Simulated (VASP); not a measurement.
Method: PBE GGA, VASP's PBE PAW potentials (set 64) (plane waves; VASP).

VASP input:

**INCAR**
```
SYSTEM  =  TlCl
PREC  =  Accurate; ENCUT  =  480; LREAL  =  .FALSE.
LASPH  =  .TRUE.
EDIFF  =  1E-6; NELM  =  100; ALGO  =  Normal
LMAXMIX  =  4
ISMEAR  =  0; SIGMA  =  0.05
GGA  =  PE
IBRION  =  2; NSW  =  60; ISIF  =  3
EDIFFG  =  -0.01
LWAVE  =  .FALSE.; LCHARG  =  .FALSE.
```

KPOINTS:
```
Automatic mesh
0
Gamma
6 6 6
0 0 0
```

POSCAR:
```
TlCl
1
    3.8400000000     0.0000000000     0.0000000000
    0.0000000000     3.8400000000     0.0000000000
    0.0000000000     0.0000000000     3.8400000000
Tl Cl
1 1
Direct
  0.0000000000   0.0000000000   0.0000000000
  0.5000000000   0.5000000000   0.5000000000
```

POTCAR, in this order: Tl_d Cl (PBE.64 set). Program: vasp_std.

Output

OSZICAR:
```
       N       E                     dE             d eps       ncg     rms          rms(c)
DAV:   1     0.965514312937E+02    0.96551E+02   -0.96960E+03   584   0.118E+03
DAV:   2    -0.195387676156E+01   -0.98505E+02   -0.95578E+02   680   0.246E+02
DAV:   3    -0.638446899585E+01   -0.44306E+01   -0.44190E+01   626   0.472E+01
DAV:   4    -0.641844817569E+01   -0.33979E-01   -0.33974E-01   662   0.495E+00
DAV:   5    -0.641889439572E+01   -0.44622E-03   -0.44622E-03   662   0.564E-01    0.322E+00
DAV:   6    -0.603468564482E+01    0.38421E+00   -0.76662E-01   638   0.516E+00    0.211E+00
DAV:   7    -0.600728180940E+01    0.27404E-01   -0.14882E-01   578   0.203E+00    0.128E+00
DAV:   8    -0.600644661932E+01    0.83519E-03   -0.21144E-02   632   0.114E+00    0.199E-01
DAV:   9    -0.600608332309E+01    0.36330E-03   -0.19692E-03   658   0.261E-01    0.999E-02
DAV:  10    -0.600628304886E+01   -0.19973E-03   -0.49184E-04   584   0.134E-01    0.292E-02
DAV:  11    -0.600627822291E+01    0.48260E-05   -0.24556E-05   662   0.393E-02    0.914E-03
DAV:  12    -0.600627859584E+01   -0.37293E-06   -0.30912E-06   562   0.140E-02
   1 F= -.60062786E+01 E0= -.60062786E+01  d E =-.600628E+01
       N       E                     dE             d eps       ncg     rms          rms(c)
DAV:   1    -0.616082360430E+01   -0.15455E+00   -0.28558E+00   560   0.147E+01    0.233E+00
DAV:   2    -0.603182736092E+01    0.12900E+00   -0.26468E-01   560   0.402E+00    0.701E-01
DAV:   3    -0.601409528645E+01    0.17732E-01   -0.63358E-02   560   0.207E+00    0.554E-01
DAV:   4    -0.601350602477E+01    0.58926E-03   -0.21125E-03   654   0.363E-01    0.138E-01
DAV:   5    -0.601344194875E+01    0.64076E-04   -0.47174E-04   614   0.150E-01    0.255E-02
DAV:   6    -0.601343525480E+01    0.66939E-05   -0.40405E-05   578   0.497E-02    0.957E-03
DAV:   7    -0.601343488512E+01    0.36968E-06   -0.32464E-06   530   0.158E-02
   2 F= -.60134349E+01 E0= -.60134349E+01  d E =-.715629E-02
       N       E                     dE             d eps       ncg     rms          rms(c)
DAV:   1    -0.605082265665E+01   -0.37387E-01   -0.70196E-01   560   0.725E+00    0.115E+00
DAV:   2    -0.601892608038E+01    0.31897E-01   -0.66841E-02   560   0.201E+00    0.344E-01
DAV:   3    -0.601464432530E+01    0.42818E-02   -0.15425E-02   560   0.102E+00    0.266E-01
DAV:   4    -0.601448762039E+01    0.15670E-03   -0.51223E-04   654   0.179E-01    0.703E-02
DAV:   5    -0.601447070682E+01    0.16914E-04   -0.10481E-04   620   0.693E-02    0.141E-02
DAV:   6    -0.601446888952E+01    0.18173E-05   -0.88819E-06   572   0.227E-02    0.480E-03
DAV:   7    -0.601446868466E+01    0.20486E-06   -0.75447E-07   298   0.757E-03
   3 F= -.60144687E+01 E0= -.60144687E+01  d E =-.819009E-02
```

### OUTCAR
```
------------------------ aborting loop because EDIFF is reached ----------------------------------------
  FORCE on cell =-STRESS in cart. coord.  units (eV):
  Direction    XX          YY          ZZ          XY          YZ          ZX
  --------------------------------------------------------------------------------------
  Total        0.0137972      0.0137972      0.0137972      0.0000000      0.0000000      0.0000000
  in kB        0.3744849      0.3744849      0.3744849      0.0000000      0.0000000      0.0000000
  external PRESSURE =       0.3744849 kB  Pullay stress =       0.0000000 kB
  volume of cell :       59.03
      direct lattice vectors                 reciprocal lattice vectors
     3.893643150  0.000000000 -0.000000000     0.256828878  0.000000000 -0.000000000
     0.000000000  3.893643150  0.000000000     0.000000000  0.256828878  0.000000000
     0.000000000  0.000000000  3.893643150     0.000000000  0.000000000  0.256828878
  FREE ENERGIE OF THE ION-ELECTRON SYSTEM (eV)
  ---------------------------------------------------
  free  energy   TOTEN  =        -6.0144686847 eV

  energy  without entropy=       -6.0144686847  energy(sigma->0) =       -6.01446868

 reached required accuracy - stopping structural energy minimisation
```
(Selected blocks of OUTCAR.)

### CONTCAR
```
TlCl
   1.00000000000000
     3.8936431500218149    0.0000000000000000   -0.0000000000000000
     0.0000000000000000    3.8936431500218149    0.0000000000000000
     0.0000000000000000    0.0000000000000000    3.8936431500218149
  Tl              Cl
     1     1
Direct
     0.0000000000000000    0.0000000000000000    0.0000000000000000
     0.5000000000000000    0.5000000000000000    0.5000000000000000
```

OUTCAR:
```
 val. band max:        2.2106742086   @ k =   0.5000   0.0000   0.0000

 cond. band min:       4.4033404969   @ k =   0.5000   0.0000   0.0000


 Fermi energy:         2.4385954952

 k-point     1 :       0.0000    0.0000    0.0000
  band No.  band energies     occupation
      1     -11.2911      2.00000
      2      -7.6375      2.00000
      3      -7.6375      2.00000
      4      -7.4227      2.00000
      5      -7.4227      2.00000
      6      -7.4227      2.00000
      7      -2.2374      2.00000
      8       0.8945      2.00000
      9       0.8945      2.00000
     10       0.8945      2.00000
     11       9.8587      0.00000
     12       9.8587      0.00000
     13       9.8587      0.00000
     14      10.1633      0.00000

 k-point     2 :       0.1667    0.0000    0.0000
  band No.  band energies     occupation
      1     -11.2395      2.00000
      2      -7.6345      2.00000
      3      -7.5986      2.00000
      4      -7.4400      2.00000
      5      -7.4400      2.00000
      6      -7.4212      2.00000
      7      -2.4264      2.00000
      8       0.9866      2.00000
      9       0.9866      2.00000
     10       1.0788      2.00000
     11       7.8029      0.00000
     12       9.5886      0.00000
     13       9.5886      0.00000
     14      10.3369      0.00000

 k-point     3 :       0.3333    0.0000    0.0000
  band No.  band energies     occupation
      1     -11.1317      2.00000
      2      -7.6285      2.00000
      3      -7.5236      2.00000
      4      -7.4740      2.00000
      5      -7.4740      2.00000
      6      -7.4180      2.00000
      7      -2.7889      2.00000
      8       1.1810      2.00000
      9       1.1810      2.00000
     10       1.6523      2.00000
     11       5.5729      0.00000
     12       9.0413      0.00000
     13       9.0413      0.00000
     14      10.8034      0.00000

 k-point     4 :       0.5000    0.0000    0.0000
  band No.  band energies     occupation
...
```

Energy and stress use the plane-wave basis of the starting cell. Unless said otherwise, spin-orbit coupling is left out, though it shifts the bands of the heavy elements here.

The compound is TlCl in the CsCl type structure. This run relaxes it. Symmetry was kept, so distortions that lower it aren't found.
